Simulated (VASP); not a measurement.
# Ta9O2 in VASP: a series of runs

Runs on Ta9O2. Level: PBE. Tasks: relaxation of the atoms, atomic charges.

Everything below comes from runs of VASP 6.6.1. Logs are shortened: lines on timing, memory, paths and dates and some standing lists are left out, and cuts for length are marked.

## (1) The slab as given

The cell holds a slab with vacuum, 11 atoms: a = 2.875 Å, b = 2.875 Å, c = 32.781 Å, α = 90.00°, β = 90.00°, γ = 70.53°.

The cell was built by a generator and needn't be a form met in nature.

## (2) Relaxation of the atoms, PBE

INCAR

```
SYSTEM = Ta9O2
PREC = Accurate
ENCUT = 520
EDIFF = 1E-6
ISMEAR = 1
SIGMA = 0.1
LREAL = .FALSE.
LASPH = .TRUE.
NELM = 60
ALGO = Normal
ISIF = 2
LWAVE = .FALSE.
LCHARG = .FALSE.
GGA = PE
IBRION = 2
NSW = 40
EDIFFG = -0.02
KPAR = 2
```

KPOINTS

```
regular mesh
0
G
  12 12 1
  0 0 0
```

POSCAR

```
Ta9O2
1.0
    1.6600000000      2.3475945135      0.0000000000
   -1.6600000000      2.3475945135      0.0000000000
    0.0000000000      0.0000000000     32.7807561083
Ta O
9 2
Direct
    0.0000000000      0.0000000000      0.2135399189
    0.5000000000      0.5000000000      0.2851549392
    0.0000000000      0.0000000000      0.3567699594
    0.5000000000      0.5000000000      0.4283849797
    0.0000000000      0.0000000000      0.5000000000
    0.5000000000      0.5000000000      0.5716150203
    0.0000000000      0.0000000000      0.6432300406
    0.5000000000      0.5000000000      0.7148450608
    0.0000000000      0.0000000000      0.7864600811
    0.3300000000      0.3300000000      0.8261174946
    0.3300000000      0.3300000000      0.1738825054
```

Potentials or basis: VASP PAW PBE potentials, release 64 (Ta_pv, O).

The run is started by

```sh
> cat potpaw_PBE.64/Ta_pv/POTCAR potpaw_PBE.64/O/POTCAR > POTCAR
> mpirun -np 2 vasp_std > vasp.out
```

OUTCAR:

```text
SYSTEM = Ta9O2
   PREC = Accurate
   ENCUT = 520
   EDIFF = 1E-6
   ISMEAR = 1
   LREAL = .FALSE.
   LASPH = .TRUE.
   NELM = 60
   ISIF = 2
   GGA = PE
   IBRION = 2
   NSW = 40
   EDIFFG = -0.02

 ion  position               nearest neighbor table
   1  0.000  0.000  0.214-  11 2.02  11 2.25  11 2.25   2 2.88   2 2.88   2 3.32   2 3.32
   2  0.500  0.500  0.285-   3 2.88   3 2.88   1 2.88   1 2.88   3 3.32   3 3.32   1 3.32   1 3.32

   3  0.000  0.000  0.357-   2 2.88   2 2.88   4 2.88   4 2.88   2 3.32   2 3.32   4 3.32   4 3.32

   4  0.500  0.500  0.428-   3 2.88   5 2.88   3 2.88   5 2.88   3 3.32   5 3.32   3 3.32   5 3.32

   5  0.000  0.000  0.500-   4 2.88   6 2.88   4 2.88   6 2.88   4 3.32   6 3.32   4 3.32   6 3.32

   6  0.500  0.500  0.572-   5 2.88   7 2.88   5 2.88   7 2.88   5 3.32   7 3.32   5 3.32   7 3.32

   7  0.000  0.000  0.643-   8 2.88   8 2.88   6 2.88   6 2.88   8 3.32   8 3.32   6 3.32   6 3.32

   8  0.500  0.500  0.715-   7 2.88   7 2.88   9 2.88   9 2.88   7 3.32   7 3.32   9 3.32   9 3.32

   9  0.000  0.000  0.786-  10 2.02  10 2.25  10 2.25   8 2.88   8 2.88   8 3.32   8 3.32
  10  0.330  0.330  0.826-   9 2.02   9 2.25   9 2.25
  11  0.330  0.330  0.174-   1 2.02   1 2.25   1 2.25

  LATTYP: Found a base centered orthorhombic cell.
 ALAT       =     3.3200000000
 B/A-ratio  =     1.4142135623
 C/A-ratio  =     9.8737217194

  Lattice vectors:

 A1 = (   1.6600000000,  -2.3475945135,   0.0000000000)
 A2 = (   1.6600000000,   2.3475945135,   0.0000000000)
 A3 = (   0.0000000000,   0.0000000000,  32.7807561083)

Analysis of symmetry for initial positions (statically):
=====================================================================
 Subroutine PRICEL returns:
 Original cell was already a primitive cell.

 Routine SETGRP: Setting up the symmetry group for a
 base centered orthorhombic supercell.

 Subroutine GETGRP returns: Found  4 space group operations
 (whereof  4 operations were pure point group operations)
 out of a pool of  8 trial point group operations.

The static configuration has the point symmetry C_2v.

Analysis of symmetry for dynamics (positions and initial velocities):
=====================================================================
 Subroutine PRICEL returns:
 Original cell was already a primitive cell.

 Routine SETGRP: Setting up the symmetry group for a
 base centered orthorhombic supercell.

 Subroutine GETGRP returns: Found  4 space group operations
 (whereof  4 operations were pure point group operations)
 out of a pool of  8 trial point group operations.

The dynamic configuration has the point symmetry C_2v.

 Subroutine INISYM returns: Found  4 space group operations
 (whereof  4 operations are pure point group operations),
 and found     1 'primitive' translations

----------------------------------------------------------------------------------------

                                     Primitive cell

  volume of cell :     255.4937

  direct lattice vectors                    reciprocal lattice vectors
     1.660000000  2.347594513  0.000000000     0.301204819  0.212983970  0.000000000
    -1.660000000  2.347594513  0.000000000    -0.301204819  0.212983970  0.000000000
     0.000000000  0.000000000 32.780756108     0.000000000  0.000000000  0.030505703

  length of vectors
     2.875204341  2.875204341 32.780756108     0.368899058  0.368899058  0.030505703

  position of ions in fractional coordinates (direct lattice)
     0.000000000  0.000000000  0.213539919
     0.500000000  0.500000000  0.285154939
     0.000000000  0.000000000  0.356769959
     0.500000000  0.500000000  0.428384980
     0.000000000  0.000000000  0.500000000
     0.500000000  0.500000000  0.571615020
     0.000000000  0.000000000  0.643230041
     0.500000000  0.500000000  0.714845061
     0.000000000  0.000000000  0.786460081
     0.330000000  0.330000000  0.826117495
     0.330000000  0.330000000  0.173882505

  ion indices of the primitive-cell ions
   primitive index   ion index
                 1           1
                 2           2
                 3           3
                 4           4
                 5           5
                 6           6
                 7           7
                 8           8
                 9           9
                10          10
                11          11

----------------------------------------------------------------------------------------

 KPOINTS: regular mesh

Automatic generation of k-mesh.
 Grid dimensions read from file:
 generate k-points for:   12   12    1

 Generating k-lattice:

  Cartesian coordinates                     Fractional coordinates (reciprocal lattice)
     0.025100402  0.017748664  0.000000000     0.083333333  0.000000000  0.000000000
    -0.025100402  0.017748664  0.000000000     0.000000000  0.083333333  0.000000000
     0.000000000  0.000000000  0.030505703     0.000000000  0.000000000  1.000000000

  Length of vectors
     0.030741588  0.030741588  0.030505703

  Shift w.r.t. Gamma in fractional coordinates (k-lattice)
     0.000000000  0.000000000  0.000000000

 Subroutine IBZKPT returns following result:
 ===========================================

 Found     43 irreducible k-points:

 Following reciprocal coordinates:
            Coordinates               Weight
  0.000000  0.000000  0.000000      1.000000
  0.083333  0.000000  0.000000      4.000000
  0.166667 -0.000000  0.000000      4.000000
  0.250000  0.000000  0.000000      4.000000
  0.333333 -0.000000  0.000000      4.000000
  0.416667 -0.000000  0.000000      4.000000
[... 16 lines left out ...]
  0.500000  0.166667  0.000000      4.000000
 -0.416667  0.166667  0.000000      4.000000
 [... further k-points ...]
   k-points           NKPTS =     43   k-points in BZ     NKDIM =     43   number of bands    NBANDS=     66
   number of dos      NEDOS =    301   number of ions     NIONS =     11
   total plane-waves  NPLWV = 144000
   dimension x,y,z NGX =    24 NGY =   24 NGZ =  250
   dimension x,y,z NGXF=    48 NGYF=   48 NGZF=  500
   ions per type =               9   2
   NGX,Y,Z   is equivalent  to a cutoff of  13.88, 13.88, 12.68 a.u.
   NGXF,Y,Z  is equivalent  to a cutoff of  27.75, 27.75, 25.36 a.u.
 SYSTEM =  Ta9O2
   PREC   = accura    normal or accurate (medium, high low for compatibility)
   ISTART =      0    job   : 0-new  1-cont  2-samecut
   ICHARG =      2    charge: 1-file 2-atom 10-const
   ISPIN  =      1    spin polarized calculation?
   LNONCOLLINEAR =      F non collinear calculations
   LSORBIT =      F    spin-orbit coupling
   LASPH  =      T    aspherical Exc in radial PAW
   ENCUT  =  520.0 eV  38.22 Ry    6.18 a.u.   5.35  5.35 60.95*2*pi/ulx,y,z
   NELM   =     60;   NELMIN=  2; NELMDL= -5     # of ELM steps
   EDIFF  = 0.1E-05   stopping-criterion for ELM
   LREAL  =      F    real-space projection
   EDIFFG = -.2E-01   stopping-criterion for IOM
   NSW    =     40    number of steps for IOM
   IBRION =      2    ionic relax: 0-MD 1-quasi-New 2-CG
   NFREE  =      1    steps in history (QN), initial steepest desc. (CG)
   ISIF   =      2    stress and relaxation
   ISYM   =      2    0-nonsym 1-usesym 2-fastsym
   POTIM  = 0.5000    time-step for ionic-motion
   TEBEG  =    0.0;   TEEND  =   0.0 temperature during run
   PSTRESS=    0.0 pullay stress
   NELECT =     111.0000    total number of electrons
   NUPDOWN=      -1.0000    fix difference up-down
   EMIN   =  10.00;   EMAX   =-10.00  energy-range for DOS
   EFERMI =   0.00;   METHOD = LEGACY
   ISMEAR =     1;   SIGMA  =   0.10  broadening in eV -4-tet -1-fermi 0-gaus
   EFERMI_NEDOS =   21; number of points for ismear=-14 and -15
   IALGO  =     38    algorithm
   IMIX   =      4    mixing-type and parameters
     AMIX     =   0.40;   BMIX     =  1.00
     AMIX_MAG =   1.60;   BMIX_MAG =  1.00
  volume/ion in A,a.u.               =      23.23       156.74
  Fermi-wavevector in a.u.,A,eV,Ry     =   1.239907  2.343084 20.917180  1.537369
  Thomas-Fermi vector in A             =   2.374370
   LORBIT       =      0    0 simple, 1 ext, 2 COOP (PROOUT), +10 PAW based schemes
   GGA     = PE    functional components
   LHFCALC =     F    Hartree Fock is set to
   AEXX    =    0.0000 exact exchange contribution
   IVDW    =     0    specifies the selected vdW correction
   LEPSILON=     F    determine dielectric tensor
   LRPA    =     F    only Hartree local field effects (RPA)
 conjugate gradient relaxation of ions
 non-spin polarized calculation
 Methfessel and Paxton  Order N= 1 SIGMA  =   0.10
  energy-cutoff  :      520.00
  volume of cell :      255.49
 maximum number of plane-waves:      6938
 NGX is ok and might be reduce to    24
   NGX = 11   NGY = 11   NGZ =121

--------------------------------------- Ionic step        1  -------------------------------------------

 number of electron     110.9999988 magnetization

 Free energy of the ion-electron system (eV)
  ---------------------------------------------------
  ext. energy  EPLUGINS =         0.00000000
  ---------------------------------------------------
  free energy    TOTEN  =      -122.08395344 eV

  energy without entropy =     -122.08601712  energy(sigma->0) =     -122.08464133

------------------------ aborting loop because EDIFF is reached ----------------------------------------

  FORCE on cell =-STRESS in cart. coord.  units (eV):
  Direction    XX          YY          ZZ          XY          YZ          ZX
  --------------------------------------------------------------------------------------
  -------------------------------------------------------------------------------------
  Total       -4.2272476      5.4646899     -6.3059249      0.0000000      0.0000000      0.0000000
  in kB      -26.5086821     34.2685691    -39.5438767      0.0000000      0.0000000      0.0000000
  external PRESSURE =     -10.5946632 kB  Pullay stress =       0.0000000 kB
[... 116 lines left out ...]
  FREE ENERGIE OF THE ION-ELECTRON SYSTEM (eV)
  ---------------------------------------------------
  free  energy   TOTEN  =      -122.4810013534 eV

  energy  without entropy=     -122.4837305744  energy(sigma->0) =     -122.48191109

[... ionic steps 4 to 29 ...]

--------------------------------------- Ionic step       30  -------------------------------------------

 number of electron     110.9999992 magnetization

------------------------ aborting loop because EDIFF is reached ----------------------------------------

  FORCE on cell =-STRESS in cart. coord.  units (eV):
  Direction    XX          YY          ZZ          XY          YZ          ZX
  --------------------------------------------------------------------------------------
  -------------------------------------------------------------------------------------
  Total        0.8116137      7.6847964      0.2144932      0.0000000      0.0000000      0.0000000
  in kB        5.0895549     48.1906529      1.3450671      0.0000000      0.0000000      0.0000000
  external PRESSURE =      18.2084250 kB  Pullay stress =       0.0000000 kB
[... 75 lines left out ...]
  energy  without entropy=     -122.7732149045  energy(sigma->0) =     -122.77088202

--------------------------------------- Ionic step       32  -------------------------------------------

 number of electron     110.9999993 magnetization

 Free energy of the ion-electron system (eV)
  ---------------------------------------------------
  ext. energy  EPLUGINS =         0.00000000
  ---------------------------------------------------
  free energy    TOTEN  =      -122.76987888 eV

  energy without entropy =     -122.77313790  energy(sigma->0) =     -122.77096522

 E-fermi :   2.0874     XC(G=0):  -9.0451

 val. band max:        2.0858342375   @ k =  -0.0833   0.0833   0.0000
 cond. band min:       2.0884634767   @ k =   0.2500   0.1667   0.0000
 fundamental gap:      0.0026292392
 Fermi energy:         2.0873513934

 k-point     1 :       0.0000    0.0000    0.0000
  band No.  band energies     occupation
      1     -32.7478      2.00000
      2     -32.7478      2.00000
      3     -32.3200      2.00000
      4     -32.3200      2.00000
      5     -32.1013      2.00000
      6     -32.0987      2.00000
[... 1645 lines left out ...]
     65       5.0632      0.00000
     66       5.3870      0.00000

 [... further k-points ...]

------------------------ aborting loop because EDIFF is reached ----------------------------------------

  FORCE on cell =-STRESS in cart. coord.  units (eV):
  Direction    XX          YY          ZZ          XY          YZ          ZX
  --------------------------------------------------------------------------------------
  -------------------------------------------------------------------------------------
  Total        0.7851762      7.6391055      0.2112082      0.0000000      0.0000000      0.0000000
  in kB        4.9237677     47.9041294      1.3244675      0.0000000      0.0000000      0.0000000
  external PRESSURE =      18.0507882 kB  Pullay stress =       0.0000000 kB
[... 26 lines left out ...]
  FREE ENERGIE OF THE ION-ELECTRON SYSTEM (eV)
  ---------------------------------------------------
  free  energy   TOTEN  =      -122.7698788830 eV

  energy  without entropy=     -122.7731378996  energy(sigma->0) =     -122.77096522

 reached required accuracy - stopping structural energy minimisation
```

Wall time 2.1 h (2 MPI ranks of Intel Xeon Platinum 8559C (Emerald Rapids), shared host); peak memory 0.74 GiB.

What came out:

- Free energy: -122.7699 eV
- Energy gained by relaxing: 62.4 meV/atom
- Ionic steps: 32
- Largest force after relaxing: 0.017 eV/Å
- Band gap on the k mesh: none (metal or under the smearing width)

Forces on the atoms (eV/Å):
```
Ta   0.000 -0.002 -0.014
Ta   0.000 -0.003  0.017
Ta   0.000  0.004 -0.009
Ta   0.000  0.012 -0.002
Ta   0.000 -0.001  0.000
Ta   0.000  0.012  0.002
Ta   0.000  0.004  0.009
Ta   0.000 -0.003 -0.017
Ta   0.000 -0.002  0.014
O    0.000 -0.009  0.010
O    0.000 -0.009 -0.010
```

The path:
```tsv
step	energy change (eV)	largest force (eV/Å)	pressure (GPa)
1	0.0000	2.5997	-1.06
2	-0.2323	2.8478	2.43
3	-0.3970	1.1382	0.80
4	-0.5558	0.7128	0.62
5	-0.6512	0.3071	0.93
6	-0.6518	0.3176	0.86
7	-0.6521	0.3087	0.89
8	-0.6585	0.2833	0.53
9	-0.6595	0.1645	0.62
10	-0.6655	0.1337	0.69
11	-0.6676	0.1083	0.78
12	-0.6707	0.0763	0.92
13	-0.6724	0.0936	1.10
14	-0.6732	0.1196	1.03
15	-0.6734	0.0709	1.05
16	-0.6749	0.0590	1.09
17	-0.6774	0.0913	1.20
18	-0.6769	0.1671	1.42
19	-0.6781	0.1265	1.29
20	-0.6796	0.1067	1.36
21	-0.6821	0.1237	1.56
22	-0.6822	0.1509	1.63
23	-0.6837	0.0701	1.62
24	-0.6839	0.0683	1.62
25	-0.6839	0.0681	1.62
26	-0.6843	0.0607	1.63
27	-0.6851	0.0383	1.68
28	-0.6854	0.0418	1.77
29	-0.6855	0.0314	1.74
30	-0.6858	0.0403	1.82
31	-0.6858	0.0319	1.81
32	-0.6859	0.0169	1.81
```

Final structure:
```yaml
crystal:
  lattice:
    - [1.66000, 2.34759, 0.00000]
    - [-1.66000, 2.34759, 0.00000]
    - [0.00000, 0.00000, 32.78076]
  atoms:
    - { symbol: Ta, position: [0.95187, 0.95187, 0.21319] }
    - { symbol: Ta, position: [0.50412, 0.50412, 0.28561] }
    - { symbol: Ta, position: [0.01777, 0.01777, 0.35689] }
    - { symbol: Ta, position: [0.51631, 0.51631, 0.42849] }
    - { symbol: Ta, position: [0.01580, 0.01580, 0.50000] }
    - { symbol: Ta, position: [0.51631, 0.51631, 0.57151] }
    - { symbol: Ta, position: [0.01777, 0.01777, 0.64311] }
    - { symbol: Ta, position: [0.50412, 0.50412, 0.71439] }
    - { symbol: Ta, position: [0.95187, 0.95187, 0.78681] }
    - { symbol: O, position: [0.33203, 0.33203, 0.81967] }
    - { symbol: O, position: [0.33203, 0.33203, 0.18033] }
```

Levels at points of the mesh, in eV from the Fermi level:
| k point | band 53 | band 54 | band 55 | band 56 | band 57 | band 58 | band 59 | band 60 |
| --- | --- | --- | --- | --- | --- | --- | --- | --- |
| (0.00, 0.00, 0.00) | 0.25 | 0.48 | 0.51 | 0.51 | 0.70 | 0.72 | 0.89 | 1.10 |
| (0.50, 0.00, 0.00) | -0.51 | -0.43 | -0.16 | -0.12 | 0.52 | 0.58 | 1.22 | 1.25 |
| (0.50, 0.50, 0.00) | 0.37 | 0.42 | 0.73 | 1.08 | 1.58 | 1.60 | 1.84 | 2.25 |

Caveat: an odd number of electrons without spin polarisation forces a metal; a magnetic or distorted state may lie lower.

## (3) Atomic charges, PBE

INCAR, as its differences from that of step 2:

```diff
@@ -3,3 +3,3 @@
 ENCUT = 520
-EDIFF = 1E-6
+EDIFF = 1E-7
 ISMEAR = 1
@@ -14,5 +14,3 @@
 GGA = PE
-IBRION = 2
-NSW = 40
-EDIFFG = -0.02
+LORBIT = 11
 KPAR = 2
```

KPOINTS is that of step 2.

POSCAR

```
Ta9O2                                   
1.0
    1.6600000000      2.3475945135      0.0000000000
   -1.6600000000      2.3475945135      0.0000000000
    0.0000000000      0.0000000000     32.7807561083
  Ta              O             
     9     2
Direct
     0.9518710659038492    0.9518710659038492    0.2131897662704275
     0.5041157774338547    0.5041157774338547    0.2856120188284683
     0.0177740939744293    0.0177740939744293    0.3568905801033738
     0.5163104386368104    0.5163104386368104    0.4284907424090983
     0.0157952250989270    0.0157952250989270    0.5000000000000000
     0.5163104386368104    0.5163104386368104    0.5715092575909014
     0.0177740939744293    0.0177740939744293    0.6431094198966264
     0.5041157774338547    0.5041157774338547    0.7143879811715320
     0.9518710659038492    0.9518710659038492    0.7868102337295723
     0.3320310115015911    0.3320310115015911    0.8196674836042425
     0.3320310115015911    0.3320310115015911    0.1803325163957577
```

Potentials or basis: VASP PAW PBE potentials, release 64 (Ta_pv, O).

The run is started by

```sh
> cat potpaw_PBE.64/Ta_pv/POTCAR potpaw_PBE.64/O/POTCAR > POTCAR
> mpirun -np 2 vasp_std > vasp.out
```

Run time: 10 min. Hardware: 2 MPI ranks of Intel Xeon Platinum 8559C (Emerald Rapids), shared host; peak memory 0.71 GiB.

The run converged. Its results:

* Free energy: -122.7699 eV
* Largest force: 0.016 eV/Å
* Band gap on the k mesh: none (metal or under the smearing width)
* Valence electrons inside the program's atomic spheres: Ta 8.90, 8.89, 8.91; O 5.03

Forces in eV/Å, atoms in the order of the input:
```
Ta   0.000 -0.002 -0.013
Ta   0.000 -0.004  0.016
Ta   0.000  0.004 -0.008
Ta   0.000  0.012 -0.002
Ta   0.000  0.000  0.000
Ta   0.000  0.012  0.002
Ta   0.000  0.004  0.008
Ta   0.000 -0.004 -0.016
Ta   0.000 -0.002  0.013
O    0.000 -0.010  0.010
O    0.000 -0.010 -0.010
```

Levels at points of the mesh, in eV from the Fermi level:
```tsv
k point	band 52	band 53	band 54	band 55	band 56	band 57	band 58	band 59	band 60	band 61
(0.00, 0.00, 0.00)	0.14	0.25	0.48	0.51	0.51	0.70	0.72	0.89	1.10	1.18
(0.50, 0.00, 0.00)	-0.63	-0.51	-0.43	-0.16	-0.12	0.52	0.58	1.22	1.25	2.95
(0.50, 0.50, 0.00)	0.17	0.37	0.42	0.73	1.08	1.58	1.60	1.84	2.25	2.47
```

Caveat: an odd number of electrons without spin polarisation forces a metal; a magnetic or distorted state may lie lower. The run has no spin-orbit coupling, so splittings on Ta are missing.
